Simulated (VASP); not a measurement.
# Na in VASP: a series of runs

Runs on Na. Level: PBEsol. Tasks: single point.

Everything below comes from runs of VASP 6.6.1. Logs are shortened: lines on timing, memory, paths and dates and some standing lists are left out, and cuts for length are marked.

**1. The cell of the first run**

The cell holds a slab with vacuum, 24 atoms: a = 8.460 Å, b = 12.690 Å, c = 18.345 Å, α = 90.00°, β = 90.00°, γ = 90.00°.

**2. Single point, PBEsol**

Contents of INCAR:

```
SYSTEM = Na
ALGO     = Normal         ! electronic algorithm
EDIFF    = 1E-7           ! SCF threshold, eV
ENCUT    = 520            ! plane-wave cutoff, eV
GGA      = PS             ! functional
ISIF     = 2              ! what is computed and relaxed
ISMEAR   = -1             ! smearing method
LASPH    = .TRUE.         ! aspherical terms in the spheres
LCHARG   = .FALSE.        ! write CHGCAR
LREAL    = Auto         
LWAVE    = .FALSE.        ! write WAVECAR
NBANDS   = 102            ! bands
NELM     = 60             ! most SCF steps
PREC     = Accurate       ! precision mode
SIGMA    = 0.15           ! smearing width, eV
```

Contents of KPOINTS:

```
k-points
0
G
  2 1 1
  0 0 0
```

Contents of POSCAR:

```
Na
1.0
    8.4600000000      0.0000000000      0.0000000000
    0.0000000000     12.6900000000      0.0000000000
    0.0000000000      0.0000000000     18.3450000000
Na
24
Direct
    0.2500000000      0.1666666667      0.0545107659
    0.7500000000      0.1666666667      0.0545107659
    0.2500000000      0.5000000000      0.0545107659
    0.7500000000      0.5000000000      0.0545107659
    0.2500000000      0.8333333333      0.0545107659
    0.7500000000      0.8333333333      0.0545107659
   -0.1127423168      0.0108589441      0.2036304170
    0.4505082742      0.0235145784      0.2404633415
    0.0094326241      0.4177304965      0.2105641864
    0.4586052009      0.3356579984      0.1554047424
    0.0824231678      0.7217257683      0.1776614881
    0.4362174941      0.7451379039      0.2360643227
    0.2493735225      0.1526713948      0.4620714091
    0.6850709220      0.1489519307      0.3848078496
    0.0811111111      0.6526635146      0.3751539929
    0.2675413712      0.4029314421      0.3530008177
    0.2571276596      0.8898817967      0.3586317798
    0.7171749409      0.7504176517      0.4591387299
   -0.1927895981      0.1145153664      0.5877296266
    0.3262647754     -0.0369267139      0.5549850095
   -0.1490661939      0.4614814815      0.5230417007
    0.4941489362      0.3275965327      0.6252820932
   -0.5277423168      0.5595744681      0.4642736440
   -0.0250000000      0.7961150512      0.5689833742
```

Potentials or basis: VASP PAW PBE potentials, release 64 (Na_pv).

Command:

```sh
cat potpaw_PBE.64/Na_pv/POTCAR > POTCAR
mpirun -np 1 vasp_std > vasp.out
```

OUTCAR:

```text
SYSTEM = Na
   EDIFF = 1E-7
   ENCUT = 520
   GGA = PS
   ISIF = 2
   ISMEAR = -1
   LASPH = .TRUE.
   LREAL = Auto
   NELM = 60
   PREC = Accurate

 ion  position               nearest neighbor table
   1  0.250  0.167  0.055-
   2  0.750  0.167  0.055-
   3  0.250  0.500  0.055-
   4  0.750  0.500  0.055-
   5  0.250  0.833  0.055-
   6  0.750  0.833  0.055-
[... 16 lines left out ...]
  23  0.472  0.560  0.464-
  24  0.975  0.796  0.569-

  LATTYP: Found a simple orthorhombic cell.
 ALAT       =     8.4600000000
 B/A-ratio  =     1.5000000000
 C/A-ratio  =     2.1684397163

  Lattice vectors:

 A1 = (   8.4600000000,   0.0000000000,   0.0000000000)
 A2 = (   0.0000000000,  12.6900000000,   0.0000000000)
 A3 = (   0.0000000000,   0.0000000000,  18.3450000000)

Analysis of symmetry for initial positions (statically):
=====================================================================
 Subroutine PRICEL returns:
 Original cell was already a primitive cell.

 Routine SETGRP: Setting up the symmetry group for a
 simple orthorhombic supercell.

 Subroutine GETGRP returns: Found  1 space group operations
 (whereof  1 operations were pure point group operations)
 out of a pool of  8 trial point group operations.

The static configuration has the point symmetry C_1 .

Analysis of symmetry for dynamics (positions and initial velocities):
=====================================================================
 Subroutine PRICEL returns:
 Original cell was already a primitive cell.

 Routine SETGRP: Setting up the symmetry group for a
 simple orthorhombic supercell.

 Subroutine GETGRP returns: Found  1 space group operations
 (whereof  1 operations were pure point group operations)
 out of a pool of  8 trial point group operations.

The dynamic configuration has the point symmetry C_1 .

 Subroutine INISYM returns: Found  1 space group operations
 (whereof  1 operations are pure point group operations),
 and found     1 'primitive' translations

----------------------------------------------------------------------------------------

                                     Primitive cell

  volume of cell :    1969.4715

  direct lattice vectors                    reciprocal lattice vectors
     8.460000000  0.000000000  0.000000000     0.118203310  0.000000000  0.000000000
     0.000000000 12.690000000  0.000000000     0.000000000  0.078802206  0.000000000
     0.000000000  0.000000000 18.345000000     0.000000000  0.000000000  0.054510766

  length of vectors
     8.460000000 12.690000000 18.345000000     0.118203310  0.078802206  0.054510766

  position of ions in fractional coordinates (direct lattice)
     0.250000000  0.166666667  0.054510766
     0.750000000  0.166666667  0.054510766
     0.250000000  0.500000000  0.054510766
     0.750000000  0.500000000  0.054510766
     0.250000000  0.833333333  0.054510766
     0.750000000  0.833333333  0.054510766
[... 16 lines left out ...]
     0.472257683  0.559574468  0.464273644
     0.975000000  0.796115051  0.568983374

  ion indices of the primitive-cell ions
   primitive index   ion index
                 1           1
                 2           2
                 3           3
                 4           4
                 5           5
                 6           6
[... 16 lines left out ...]
                23          23
                24          24

----------------------------------------------------------------------------------------

 KPOINTS: k-points

Automatic generation of k-mesh.
 Grid dimensions read from file:
 generate k-points for:    2    1    1

 Generating k-lattice:

  Cartesian coordinates                     Fractional coordinates (reciprocal lattice)
     0.059101655  0.000000000  0.000000000     0.500000000  0.000000000  0.000000000
     0.000000000  0.078802206  0.000000000     0.000000000  1.000000000  0.000000000
     0.000000000  0.000000000  0.054510766     0.000000000  0.000000000  1.000000000

  Length of vectors
     0.059101655  0.078802206  0.054510766

  Shift w.r.t. Gamma in fractional coordinates (k-lattice)
     0.000000000  0.000000000  0.000000000

 Subroutine IBZKPT returns following result:
 ===========================================

 Found      2 irreducible k-points:

 Following reciprocal coordinates:
            Coordinates               Weight
  0.000000  0.000000  0.000000      1.000000
  0.500000  0.000000  0.000000      1.000000
   k-points           NKPTS =      2   k-points in BZ     NKDIM =      2   number of bands    NBANDS=    102
   number of dos      NEDOS =    301   number of ions     NIONS =     24
   total plane-waves  NPLWV = 860160
   dimension x,y,z NGX =    64 NGY =   96 NGZ =  140
   dimension x,y,z NGXF=   128 NGYF=  192 NGZF=  280
   ions per type =              24
   NGX,Y,Z   is equivalent  to a cutoff of  12.58, 12.58, 12.69 a.u.
   NGXF,Y,Z  is equivalent  to a cutoff of  25.15, 25.15, 25.37 a.u.
 SYSTEM =  Na
   PREC   = accura    normal or accurate (medium, high low for compatibility)
   ISTART =      0    job   : 0-new  1-cont  2-samecut
   ICHARG =      2    charge: 1-file 2-atom 10-const
   ISPIN  =      1    spin polarized calculation?
   LNONCOLLINEAR =      F non collinear calculations
   LSORBIT =      F    spin-orbit coupling
   LASPH  =      T    aspherical Exc in radial PAW
   ENCUT  =  520.0 eV  38.22 Ry    6.18 a.u.  15.73 23.59 34.11*2*pi/ulx,y,z
   NELM   =     60;   NELMIN=  2; NELMDL= -5     # of ELM steps
   EDIFF  = 0.1E-06   stopping-criterion for ELM
   LREAL  =      T    real-space projection
   EDIFFG = 0.1E-05   stopping-criterion for IOM
   NSW    =      0    number of steps for IOM
   IBRION =     -1    ionic relax: 0-MD 1-quasi-New 2-CG
   NFREE  =      0    steps in history (QN), initial steepest desc. (CG)
   ISIF   =      2    stress and relaxation
   ISYM   =      2    0-nonsym 1-usesym 2-fastsym
   POTIM  = 0.5000    time-step for ionic-motion
   TEBEG  =    0.0;   TEEND  =   0.0 temperature during run
   PSTRESS=    0.0 pullay stress
   NELECT =     168.0000    total number of electrons
   NUPDOWN=      -1.0000    fix difference up-down
   EMIN   =  10.00;   EMAX   =-10.00  energy-range for DOS
   EFERMI =   0.00;   METHOD = LEGACY
   ISMEAR =    -1;   SIGMA  =   0.15  broadening in eV -4-tet -1-fermi 0-gaus
   EFERMI_NEDOS =   21; number of points for ismear=-14 and -15
   IALGO  =     38    algorithm
   IMIX   =      4    mixing-type and parameters
     AMIX     =   0.40;   BMIX     =  1.00
     AMIX_MAG =   1.60;   BMIX_MAG =  1.00
  volume/ion in A,a.u.               =      82.06       553.78
  Fermi-wavevector in a.u.,A,eV,Ry     =   0.720656  1.361842  7.066119  0.519345
  Thomas-Fermi vector in A             =   1.810164
   LORBIT       =      0    0 simple, 1 ext, 2 COOP (PROOUT), +10 PAW based schemes
   GGA     = PS    functional components
   LHFCALC =     F    Hartree Fock is set to
   AEXX    =    0.0000 exact exchange contribution
   IVDW    =     0    specifies the selected vdW correction
   LEPSILON=     F    determine dielectric tensor
   LRPA    =     F    only Hartree local field effects (RPA)
 non-spin polarized calculation
  energy-cutoff  :      520.00
  volume of cell :     1969.47
 maximum number of plane-waves:     53069
 NGX is ok and might be reduce to    64
   NGX = 31   NGY = 47   NGZ = 69

 number of electron     167.9999989 magnetization

 Free energy of the ion-electron system (eV)
  ---------------------------------------------------
  ext. energy  EPLUGINS =         0.00000000
  ---------------------------------------------------
  free energy    TOTEN  =       -27.23346827 eV

  energy without entropy =      -26.26807392  energy(sigma->0) =      -26.75077109

 E-fermi :  -1.2568     XC(G=0):  -4.2556

 val. band max:       -1.3687386531   @ k =   0.0000   0.0000   0.0000
 cond. band min:      -1.2214235487   @ k =   0.0000   0.0000   0.0000
 fundamental gap:      0.1473151044
 Fermi energy:        -1.2568349868

 k-point     1 :       0.0000    0.0000    0.0000
  band No.  band energies     occupation
      1     -26.8873      2.00000
      2     -26.8835      2.00000
      3     -26.8799      2.00000
      4     -26.6913      2.00000
      5     -26.6800      2.00000
      6     -26.6766      2.00000
[... 88 lines left out ...]
     95      -0.1080      0.00094
     96      -0.0579      0.00068

 k-point     2 :       0.5000    0.0000    0.0000
  band No.  band energies     occupation
      1     -26.8873      2.00000
      2     -26.8834      2.00000
      3     -26.8799      2.00000
      4     -26.6913      2.00000
      5     -26.6800      2.00000
      6     -26.6766      2.00000
[... 88 lines left out ...]
     95       0.2418      0.00009
     96       0.3402      0.00005
 [bands above 96 left out]

------------------------ aborting loop because EDIFF is reached ----------------------------------------

  FORCE on cell =-STRESS in cart. coord.  units (eV):
  Direction    XX          YY          ZZ          XY          YZ          ZX
  --------------------------------------------------------------------------------------
  -------------------------------------------------------------------------------------
  Total       -8.4577912     -7.1286932     -4.7325487      0.8729881     -1.1753246      1.2597000
  in kB       -6.8804658     -5.7992363     -3.8499578      0.7101813     -0.9561339      1.0247738
  external PRESSURE =      -5.5098866 kB  Pullay stress =       0.0000000 kB

 VOLUME and BASIS-vectors are now :
 -----------------------------------------------------------------------------
  energy-cutoff  :      520.00
  volume of cell :     1969.47
      direct lattice vectors                 reciprocal lattice vectors
     8.460000000  0.000000000  0.000000000     0.118203310  0.000000000  0.000000000
     0.000000000 12.690000000  0.000000000     0.000000000  0.078802206  0.000000000
     0.000000000  0.000000000 18.345000000     0.000000000  0.000000000  0.054510766

 POSITION                                       TOTAL-FORCE (eV/Angst)
 -----------------------------------------------------------------------------------
      2.11500      2.11500      1.00000        -0.109586     -0.117068      0.077369
      6.34500      2.11500      1.00000        -0.027031      0.019519      0.085487
      2.11500      6.34500      1.00000        -0.048936      0.164437      0.013796
      6.34500      6.34500      1.00000         0.004090      0.085032      0.100929
      2.11500     10.57500      1.00000         0.146102      0.221035     -0.136416
      6.34500     10.57500      1.00000        -0.014508     -0.007032      0.124773
[... 16 lines left out ...]
      3.99530      7.10100      8.51710        -0.143402     -0.075885      0.098775
      8.24850     10.10270     10.43800         0.207255      0.070043      0.049954
 -----------------------------------------------------------------------------------
    total drift:                                0.001295      0.000356     -0.017190

  FREE ENERGIE OF THE ION-ELECTRON SYSTEM (eV)
  ---------------------------------------------------
  free  energy   TOTEN  =       -27.2334682677 eV

  energy  without entropy=      -26.2680739184  energy(sigma->0) =      -26.75077109
```

It took 18 min on 1 thread of Intel Xeon Platinum 8488C (Sapphire Rapids), shared host; peak memory 1.5 GiB.

What came out:

| Property | Result |
| --- | --- |
| Free energy | -27.2335 eV |
| Largest force | 0.506 eV/Å |
| Band gap on the k mesh | zero (bands 84 and 85 overlap by 0.35 eV) |

Forces in eV/Å, atoms in the order of the input:
```
Na  -0.110 -0.117  0.077
Na  -0.027  0.020  0.085
Na  -0.049  0.164  0.014
Na   0.004  0.085  0.101
Na   0.146  0.221 -0.136
Na  -0.015 -0.007  0.125
Na   0.145 -0.018  0.041
Na   0.021  0.228 -0.286
Na  -0.116 -0.077 -0.084
Na   0.175 -0.032  0.258
Na  -0.437 -0.194  0.166
Na   0.348 -0.264 -0.070
Na  -0.116  0.319 -0.218
Na  -0.011  0.033  0.041
Na  -0.028 -0.113  0.063
Na   0.045 -0.163  0.005
Na  -0.157  0.063  0.310
Na  -0.196  0.241 -0.261
Na   0.014 -0.026 -0.128
Na   0.193 -0.240  0.114
Na   0.045 -0.055 -0.084
Na   0.061 -0.061 -0.282
Na  -0.143 -0.076  0.099
Na   0.207  0.070  0.050
```

Levels at points of the mesh, in eV from the Fermi level:
| k point | band 80 | band 81 | band 82 | band 83 | band 84 | band 85 | band 86 | band 87 | band 88 | band 89 |
| --- | --- | --- | --- | --- | --- | --- | --- | --- | --- | --- |
| (0.00, 0.00, 0.00) | -0.30 | -0.25 | -0.11 | 0.04 | 0.09 | 0.32 | 0.35 | 0.69 | 0.70 | 0.72 |
| (0.50, 0.00, 0.00) | -0.72 | -0.56 | -0.44 | -0.39 | -0.36 | -0.25 | -0.18 | 0.32 | 0.41 | 0.56 |

Caveat: the k points lie up to 0.50 Å⁻¹ apart; there is no dipole correction, which matters where the two faces differ; the PAW data sets were made with another functional, which shifts forces and pressure a little.

**3. Single point, PBEsol**

Contents of INCAR:

```
SYSTEM = Na
PREC = Accurate
ENCUT = 520
EDIFF = 1E-6
ISMEAR = -1
SIGMA = 0.15
LREAL = Auto
LASPH = .TRUE.
NELM = 60
ALGO = Normal
ISIF = 2
LWAVE = .FALSE.
LCHARG = .TRUE.
GGA = PS
LELF = .TRUE.
LVHAR = .TRUE.
NBANDS = 102
```

Contents of KPOINTS:

```
regular mesh
0
G
  2 1 1
  0 0 0
```

Contents of POSCAR:

```
Na
1.0
    8.4600000000      0.0000000000      0.0000000000
    0.0000000000     12.6900000000      0.0000000000
    0.0000000000      0.0000000000     18.3450000000
Na
24
Direct
    0.2500000000      0.1666666667      0.0545107659
    0.7500000000      0.1666666667      0.0545107659
    0.2500000000      0.5000000000      0.0545107659
    0.7500000000      0.5000000000      0.0545107659
    0.2500000000      0.8333333333      0.0545107659
    0.7500000000      0.8333333333      0.0545107659
    0.0723286052      0.0205200946      0.1980703189
    0.4556855792     -0.0045705280      0.1584409921
    0.0040898345      0.3320882585      0.1708857999
    0.6041371158      0.3240504334      0.2874461706
    0.0845626478      0.6436485422      0.1733060780
    0.4706973995      0.5834200158      0.1820223494
    0.1003073286      0.1981087470      0.5865630962
    0.6913593381      0.1886052009      0.5386426819
   -0.5128959811      0.5899842396      0.4111529027
   -0.2215366430      0.3929314421      0.4272989916
    0.2627304965      0.7531048069      0.4878277460
    0.5889007092      0.6791489362      0.6215971654
   -0.2477423168      0.2619936958      0.7245025893
    0.5425177305     -0.0233333333      0.6096266013
   -0.1825650118      0.4350275808      0.5981466340
    0.3880851064      0.3556816391      0.6943090760
   -0.8156973995      0.4807092199      0.5026601254
   -0.0709574468      0.9075098503      0.5181139275
```

Potentials or basis: VASP PAW PBE potentials, release 64 (Na_pv).

Command:

```sh
cat potpaw_PBE.64/Na_pv/POTCAR > POTCAR
mpirun -np 1 vasp_std > vasp.out
```

It took 14 min on 1 thread of Intel Xeon Platinum 8488C (Sapphire Rapids), shared host; peak memory 1.5 GiB.

It converged, with:

| Quantity | Value |
| --- | --- |
| Free energy | -26.4179 eV |
| Largest force | 0.419 eV/Å |
| Band gap on the k mesh | zero (bands 84 and 85 overlap by 0.37 eV) |

Forces on the atoms (eV/Å):
```
Na  -0.001  0.150 -0.024
Na  -0.014  0.001  0.112
Na  -0.014 -0.242 -0.283
Na   0.062 -0.025  0.032
Na  -0.037 -0.099  0.006
Na   0.031 -0.050  0.136
Na  -0.263 -0.034 -0.059
Na   0.319 -0.011  0.107
Na   0.035  0.017  0.067
Na  -0.211 -0.063 -0.356
Na  -0.339  0.179  0.168
Na   0.249  0.125  0.205
Na   0.022 -0.051 -0.070
Na  -0.067 -0.021 -0.091
Na   0.239 -0.135 -0.158
Na   0.259  0.111  0.004
Na  -0.073  0.231  0.163
Na   0.018 -0.038 -0.166
Na   0.090 -0.175  0.095
Na  -0.124 -0.130 -0.002
Na   0.026  0.231  0.107
Na  -0.040  0.073 -0.197
Na  -0.031 -0.111  0.093
Na  -0.139  0.068  0.112
```

Levels at points of the mesh, in eV from the Fermi level:
| k point | band 81 | band 82 | band 83 | band 84 | band 85 | band 86 | band 87 | band 88 |
| --- | --- | --- | --- | --- | --- | --- | --- | --- |
| (0.00, 0.00, 0.00) | -0.24 | -0.08 | 0.01 | 0.11 | 0.20 | 0.35 | 0.43 | 0.64 |
| (0.50, 0.00, 0.00) | -0.61 | -0.59 | -0.48 | -0.33 | -0.27 | -0.01 | 0.25 | 0.44 |

Caveat: the k points lie up to 0.50 Å⁻¹ apart; there is no dipole correction, which matters where the two faces differ; the PAW data sets were made with another functional, which shifts forces and pressure a little.

The gap in the log of VASP goes by the Fermi energy; the results here count the filled bands.